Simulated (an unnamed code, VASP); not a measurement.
## Cross-check of ReSe2 (2H ReSe2 monolayer) between VASP and the unnamed code

One calculation is typed for both programs; each brings its own data sets. How far apart do they land? The structure shown is the end of the unnamed-code relaxation below.

Program: the unnamed code. Level of theory: plane waves, with VASP 6.6.1 beside it; PBE, DFT+U. Results are calculated unless marked as measured.

**1. Starting point**

The cell holds 3 atoms: 1 Re and 2 Se. Cell: a = 3.427 Å, b = 3.427 Å, c = 16.510 Å, α = 90.0°, β = 90.0°, γ = 120.0°. As first built, before any earlier steps moved the atoms or strained the cell (in the runner's words): own sheet built from covalent radii; start for a relaxation. Vacuum lies along c.

Coordinates:

```cif
data_structure
_symmetry_space_group_name_H-M 'P 1'
_symmetry_Int_Tables_number 1
_cell_length_a 3.4273
_cell_length_b 3.4273
_cell_length_c 16.5100
_cell_angle_alpha 90.000
_cell_angle_beta 90.000
_cell_angle_gamma 120.000
_cell_volume 167.95
loop_
_atom_site_label
_atom_site_type_symbol
_atom_site_fract_x
_atom_site_fract_y
_atom_site_fract_z
_atom_site_occupancy
Re1 Re 0.00000 0.00000 0.50000 1
Se2 Se 0.33333 0.66667 0.59538 1
Se3 Se 0.33333 0.66667 0.40462 1
```

**2. The unnamed code: relaxation, PBE, DFT+U**

The unnamed code runs on its PAW soft_1 files.

This run makes the geometry at which the two programs are then compared.

input.yaml

```yaml
crystal:
  lattice:
    - [3.4163095999, 0.0, 0.0]
    - [-1.7081548, 2.9586109007, 0.0]
    - [0.0, 0.0, 16.51]
  atoms:
    - { symbol: Re, position: [0.0, 0.0, 0.5], spin: 2.0 }
    - { symbol: Se, position: [0.3333333333, 0.6666666667, 0.5960774782] }
    - { symbol: Se, position: [0.3333333333, 0.6666666667, 0.4039225218] }
magnetization:
  spin_polarized: true
kpoints:
  mp_grid: { grid: [8, 8, 1] }
scf:
  occupations: { method: fermi_dirac, width: 0.05 }
  max_iter: 100
  lower_state_search: "off"
hamiltonian:
  xc: pbe
  hubbard: { sites: [{ species: Re, l: d, u_eff: 0.75 }] }
  pseudopotentials: { kind: paw, paw: { folder: soft_1 } }
relax:
  adjacent_minimum: "off"
  f_tol: 0.01
  max_steps: 60
  cell: { fix: [c, alpha, beta] }
```

Launch:

```console
$ dft run input.yaml --threads 4 --pin off --max-ram 10240MiB --backend cpu --events-out ev --progress --plain --runs-dir out
```

Numbers of over 12 decimals in the logs are rounded to 6 here.

Output:

```text
Re: projections on atomic orbitals take those of the free atom [Kr 4d10 4f14] 5s2 5p6 5d5 6s2, of charge +0.00 (hamiltonian.pseudopotentials.projection_atoms); the dataset's partial waves leave at most 7.1e-5 of an orbital's norm unspanned inside its sphere
Se: projections on atomic orbitals take those of the free atom [Ar] 3d10 4s2 4p4, of charge +0.00 (hamiltonian.pseudopotentials.projection_atoms); the dataset's partial waves leave at most 2.3e-6 of an orbital's norm unspanned inside its sphere
Engine: dft, aarch64-unknown-linux-gnu
Pseudopotentials: kind: paw
Pseudopotential: Re, paw, valence charge 15, recommended cutoff 420 eV (normal), soft_1/Re.paw
Pseudopotential: Se, paw, valence charge 16, recommended cutoff 420 eV (normal), soft_1/Se.paw
Functional definition: PBE
  parameter kappa = 0.804
  parameter beta = 0.066725
  exchange = pbe_x(kappa = kappa, mu = beta*pi^2/3)
  correlation = pbe_c(beta = beta)
Crystal: 3 atoms, lattice volume = 166.875 Å³
Basis set: ecut = 420 eV, 3271 PW (Γ), exchange–correlation on 48×48×240 points (8 copies of the dense FFT grid, shifted against one another)
Bands: 30, of which v1, the nominal top of the filled ones, is band 24 counted from 1 (23 counted from 0)
Symmetry: 12 space group operations
Space group: P-6m2 (ITA 187), of the structure as read, at distance tolerance 5.5e-5 Å
Magnetic group: BNS 187.209 (UNI 1439), of the structure as read, at distance tolerance 5.5e-5 Å
k-points: 10 of 64 (time reversal used)
Non-local potential: Re, projectors of the file, l = 0: 3, l = 1: 2, l = 2: 2, l = 3: 1
Non-local potential: Se, projectors of the file, l = 0: 2, l = 1: 2, l = 2: 3, l = 3: 1
PAW form: soft (Blöchl's): semilocal exchange-correlation on the pseudo side does not see the compensation charge
PAW one-centre angular grid: Re, 590 points (default); XC on 64 Gauss nodes
PAW one-centre angular grid: Se, 590 points (default); XC on 64 Gauss nodes
Initial density: superposition of atomic densities (neutral atoms: chi_scale 0, normalization atom)
Starting moments: Σ|m| = 2 μB on 1 of 3 sites
Initial wavefunctions: pseudopotential atomic-orbital guess
Functional: x = pbe(κ = 0.804, μ = 0.219515), c = pbe(β = 0.066725)
iter 1 solved again at ethr=2.19e-3 eV; its pass at ethr=3.10e-3 eV (dr2=1.03e0 eV) is discarded
SCF iter   1: F=—  HF=-21806.788612 eV  |F-HF|=—  |Δ(HF+E_count)|=         —  Δρ=2.49e-2 (↑2.49e-2 ↓2.33e-2)  dr2=1.05e0  dr2_m=7.36e-1  M=0.837 μB ∫|m|=1.172 μB  β_m=0.30  ethr=2.19e-3  ⟨swp⟩=1.0  Hψ=3640  notcnv=0
preconditioner: auto → none  [metal: Δε(μ)=0.095 eV  Ē_g=9.624 eV  σ=0.050 eV  W_gap=0.42  n_scr=28 (ndim 8)  ℏωp=12.5 eV  f_vac=0.602  D(μ)=1.90/eV (n_scr^D=6)  sad-step TF]
SCF iter   2: F=—  HF=-21806.878244 eV  |F-HF|=—  |Δ(HF+E_count)|=   8.96e-2  Δρ=1.85e-2 (↑1.85e-2 ↓1.71e-2)  dr2=6.93e-1  dr2_m=3.91e-1  M=0.819 μB ∫|m|=1.096 μB  β_m=0.30  ethr=2.19e-3  ⟨swp⟩=1.6  Hψ=624  notcnv=0
SCF iter   3: F=—  HF=-21806.816405 eV  |F-HF|=—  |Δ(HF+E_count)|=   6.18e-2  Δρ=1.17e-2 (↑1.17e-2 ↓1.13e-2)  dr2=3.63e-2  dr2_m=1.96e-1  M=0.834 μB ∫|m|=1.051 μB  β_m=0.30  ethr=1.47e-3  ⟨swp⟩=3.1  Hψ=950  notcnv=0
SCF iter   4: F=—  HF=-21806.853721 eV  |F-HF|=—  |Δ(HF+E_count)|=   3.73e-2  Δρ=9.06e-3 (↑7.71e-3 ↓9.06e-3)  dr2=2.48e-2  dr2_m=1.06e-1  M=0.817 μB ∫|m|=1.001 μB  β_m=0.30  ethr=7.72e-5  ⟨swp⟩=2.8  Hψ=1070  notcnv=0  defer=7
SCF iter   5: F=—  HF=-21806.873215 eV  |F-HF|=—  |Δ(HF+E_count)|=   1.95e-2  Δρ=6.15e-3 (↑6.13e-3 ↓6.15e-3)  dr2=2.07e-3  dr2_m=5.73e-2  M=0.815 μB ∫|m|=0.967 μB  β_m=0.30  ethr=5.29e-5  ⟨swp⟩=2.0  Hψ=796  notcnv=0  defer=7
SCF iter   6: F=—  HF=-21806.885715 eV  |F-HF|=—  |Δ(HF+E_count)|=   1.25e-2  Δρ=4.56e-3 (↑4.47e-3 ↓4.56e-3)  dr2=4.68e-4  dr2_m=3.11e-2  M=0.813 μB ∫|m|=0.942 μB  β_m=0.30  ethr=4.40e-6  ⟨swp⟩=2.0  Hψ=810  notcnv=0  defer=7
SCF iter   7: F=—  HF=-21806.892643 eV  |F-HF|=—  |Δ(HF+E_count)|=   6.93e-3  Δρ=3.36e-3 (↑3.36e-3 ↓3.32e-3)  dr2=4.54e-5  dr2_m=1.70e-2  M=0.812 μB ∫|m|=0.922 μB  β_m=0.30  ethr=9.96e-7  ⟨swp⟩=2.0  Hψ=852  notcnv=0  defer=7
Mixer restart at iter 7: flushing history
spin-set hold released at iteration 7 (site moments contracting): the magnetisation degrees of freedom join the quasi-Newton model from the next iteration; the mixer history was flushed
SCF iter   8: F=—  HF=-21806.896389 eV  |F-HF|=—  |Δ(HF+E_count)|=   3.75e-3  Δρ=2.49e-3 (↑2.47e-3 ↓2.49e-3)  dr2=3.74e-5  dr2_m=9.40e-3  M=0.811 μB ∫|m|=0.907 μB  β_m=0.65  ethr=9.66e-8  ⟨swp⟩=3.0  Hψ=1145  notcnv=0  defer=7
[...]
Crystal: 3 atoms, lattice volume = 167.947 Å³
[...]
preconditioner: auto → none  [metal: Δε(μ)=0.104 eV  Ē_g=9.341 eV  σ=0.050 eV  W_gap=0.47  n_scr=28 (ndim 8)  ℏωp=12.5 eV  f_vac=0.613  D(μ)=2.03/eV (n_scr^D=6)]
[...]
SCF 3 converged in 8 iterations: F = -21806.902891 eV  dr2 = 2.50e-10
relax step   3: F+E_penalty+E_count = -21806.90289078 eV  Δ(F+E_penalty+E_count) = -7.809e-4 eV  max|allowed force component| = 4.444e-3 eV/Å  Δτ_max = 0.0088 Å  P = +0.009 GPa  Ω = 167.947 Å³  energy of the carried Pulay correction = -8.563e-5 eV  fix = [c, alpha, beta]  reactions: c +0.013 GPa  (8 SCF iters, dr2 threshold 3.00e-7 eV, accepted)
Initial wavefunctions: pseudopotential atomic-orbital guess (no wavefunctions were taken with the density)
[...]
preconditioner: auto → none  [metal: Δε(μ)=0.106 eV  Ē_g=9.315 eV  σ=0.050 eV  W_gap=0.48  n_scr=28 (ndim 8)  ℏωp=12.5 eV  f_vac=0.613  D(μ)=1.99/eV (n_scr^D=6)]
[...]
SCF iter   4: F=—  HF=-21806.902950 eV  |F-HF|=—  |Δ(HF+E_count)|=   1.12e-4  Δρ=2.22e-6 (↑2.22e-6 ↓2.19e-6)  dr2=4.36e-8  dr2_m=6.11e-11  M=0.794 μB ∫|m|=0.842 μB  β_m=0.52  ethr=1.53e-10  ⟨swp⟩=3.2  Hψ=1031  notcnv=0
SCF iter   5: F=—  HF=-21806.902957 eV  |F-HF|=—  |Δ(HF+E_count)|=   7.25e-6  Δρ=1.72e-6 (↑1.50e-6 ↓1.72e-6)  dr2=5.95e-8  dr2_m=3.38e-11  M=0.794 μB ∫|m|=0.842 μB  β_m=0.38  ethr=9.28e-11  ⟨swp⟩=2.5  Hψ=780  notcnv=0
SCF iter   6: F=—  HF=-21806.902958 eV  |F-HF|=—  |Δ(HF+E_count)|=   1.07e-6  Δρ=5.99e-7 (↑4.74e-7 ↓5.99e-7)  dr2=6.44e-9  dr2_m=1.40e-11  M=0.794 μB ∫|m|=0.842 μB  β_m=0.55  ethr=9.28e-11  ⟨swp⟩=1.9  Hψ=655  notcnv=0
SCF iter   7: F=—  HF=-21806.902958 eV  |F-HF|=—  |Δ(HF+E_count)|=   3.79e-7  Δρ=1.47e-7 (↑1.04e-7 ↓1.47e-7)  dr2=3.09e-10  dr2_m=3.98e-12  M=0.794 μB ∫|m|=0.842 μB  β_m=0.65  ethr=1.37e-11  ⟨swp⟩=2.2  Hψ=732  notcnv=0
iter 8 met the thresholds in force, and the SCF goes on: an eigenvalue changes by 0.12 meV, over its tolerance of 0.05 meV (output.eigenvalues, Limitations)
SCF iter   8: F=-21806.902958 eV  HF=-21806.902958 eV  |F-HF|=2.55e-11  |Δ(HF+E_count)|=   3.83e-8  Δρ=2.81e-8 (↑2.31e-8 ↓2.81e-8)  dr2=1.45e-12  dr2_m=8.34e-13  M=0.794 μB ∫|m|=0.842 μB  β_m=0.72  ethr=1.00e-12  ⟨swp⟩=5.4  Hψ=2933  notcnv=0
iter 9 met the thresholds in force, and the SCF goes on: an eigenvalue changes by 0.06 meV, over its tolerance of 0.05 meV (output.eigenvalues, Limitations)
SCF iter   9: F=-21806.902958 eV  HF=-21806.902958 eV  |F-HF|=4.00e-11  |Δ(HF+E_count)|=  4.37e-11  Δρ=1.02e-8 (↑8.61e-9 ↓1.02e-8)  dr2=7.12e-14  dr2_m=1.26e-13  M=0.794 μB ∫|m|=0.842 μB  β_m=1.00  ethr=1.00e-12  ⟨swp⟩=4.7  Hψ=2459  notcnv=0
Mixer restart at iter 9: flushing history
SCF iter  10: F=-21806.902958 eV  HF=-21806.902958 eV  |F-HF|=0.00e0  |Δ(HF+E_count)|=  1.82e-11  Δρ=4.64e-9 (↑4.64e-9 ↓3.77e-9)  dr2=1.28e-13  dr2_m=2.01e-14  M=0.794 μB ∫|m|=0.842 μB  ethr=1.00e-12  ⟨swp⟩=4.4  Hψ=2341  notcnv=0
SCF 4 converged in 10 iterations: F = -21806.902958 eV  dr2 = 1.28e-13
relax step   4: F+E_penalty+E_count = -21806.90295832 eV  Δ(F+E_penalty+E_count) = -6.754e-5 eV  max|allowed force component| = 4.407e-3 eV/Å  Δτ_max = 0.0000 Å  P = +0.009 GPa  Ω = 167.947 Å³  fix = [c, alpha, beta]  reactions: c +0.013 GPa  stress off target by 6.98e-3 GPa on what of the cell is left free  SCF on the basis re-selected at this cell (its energy is not comparable with the rows above)  (10 SCF iters)
basis re-selected at this cell: Δ(F+E_penalty+E_count) = -6.754e-5 eV, ΔP = +0.000 GPa vs the last step (what re-selecting the basis moved, of the pressure what is left beyond the Pulay correction that the steps carried, after the strain that the cell walked since its last selection, with what the two solves' SCF thresholds leave and, on support functions, any second-order correction that the steps lacked; it is no m [...]
SCF converged after 10 iterations
an eigenvalue changed by more than its tolerance at an iteration that met the thresholds in force, so the SCF went on 2 times, its first undamped step at iteration 9: the last check found none over its tolerance
Magnetization: 0.7939 μB (23.8970 up, 23.1030 down)
Absolute magnetization: 0.8428 μB (∫|ρ↑−ρ↓|, with the PAW one-centre terms)
Spin contamination: 0.0084 ħ² per cell (⟨S²⟩ above its minimum at these occupations)
Per-site moments (μB) at R_I (Å): [(0.635776, 1.043149), (-0.00573968, 1.043149), (-0.00573968, 1.043149)]
Free energy (F): -21806.902958 eV
Harris-Foulkes:  -21806.902958 eV  (|F-HF|=0.00e0)
Internal energy: -21806.886181 eV  (E = F + TS)
E sigma→0 (E₀):  -21806.894570 eV
Entropy (-TS):   -0.016777 eV (-5.592 meV/atom)
Fermi energy:    2.455432 eV
--- Per-component energies (eV) ---
  E_band       = -1403.975624
  E_kinetic    = 742.905638
  E_local      = -33211.610259  (includes V_loc(G=0)·N_el)
  E_nonlocal   = -625.644669
  E_hartree    = 16344.260502
  E_xc         = -525.348951
  E_vxc        = -469.107131  (∫ρ·V_xc dr)
  E_hubbard    = 0.836366  (on-site DFT+U / exact-exchange correction)
  E_vhub       = -0.565810  (the Hubbard potential's part of the band-sum identity)
  E_paw        = -12965.505011  (= ΣΔE_a)
  E_vpaw       = -528.473784  (= ΣTr[D̂ρ^β])
  E_aug_tail   = -0.000663  (compensation charges beyond the density's cutoff)
  E_ewald      = 8433.220868
  E_smearing   = -0.016777  (= −TS)
  E_closure    = -0.000000  (closes the sum)
  Σ components = -21806.902958   (vs F -21806.902958, Δ=0.00e0)
--- Forces (eV/Å), atoms counted from 1 ---
  atom   1  Re     0.00000000     0.00000000     0.00000000
  atom   2  Se    -0.00000000    -0.00000000     0.00440691
  atom   3  Se    -0.00000000    -0.00000000    -0.00440691
  max |Σ_I F_I| component: 2.31e-18 eV/Å
--- Stress (GPa, compression-positive) ---
        0.006979       0.000000       0.000000
        0.000000       0.006979       0.000000
        0.000000       0.000000       0.013243
  P = ⅓ Tr σ = 0.0091 GPa (0.091 kbar)
Occupation matrices written to <dir>
--- Relaxed structure (3 steps of the walk, 3 accepted, 1 SCFs on fresh bases) ---
  F+E_penalty+E_count = -21806.90295832 eV   max|allowed force component| = 4.407e-3 eV/Å   (the final SCF, on the basis selected at the relaxed cell)
  cell:  # Å, volume = 167.9466 Å³
    - [3.427257, 2.896000077692392e-11, 0.0]
    - [-1.713629, 2.968092, 0.0]
    - [0.0, 0.0, 16.51]
  atoms:
    - { symbol: Re, position: [0, -2.8783559898885975e-17, 0.500000] }
    - { symbol: Se, position: [0.333333, 0.666667, 0.595379] }
    - { symbol: Se, position: [0.333333, 0.666667, 0.404621] }
```

Elapsed: 15 s, on 4 threads of Arm Neoverse V1, shared host; peak memory 0.51 GiB.

[end of part 1 of 2]

[Lines on the potential files, build, host, timing and source positions are cut from VASP's logs without a mark.]

[Logs are printed without paths, hosts, clocks, repeated set-up lines and the standing remarks that a program may print on its own settings, such as how far it seeks lower states.]

[Hosts, paths, dates, database ids (printed as entryN), source tags and the programs' standing remarks are cut or masked in the printed files.]

[VASP runs that did not converge can be left out without a line of their own.]
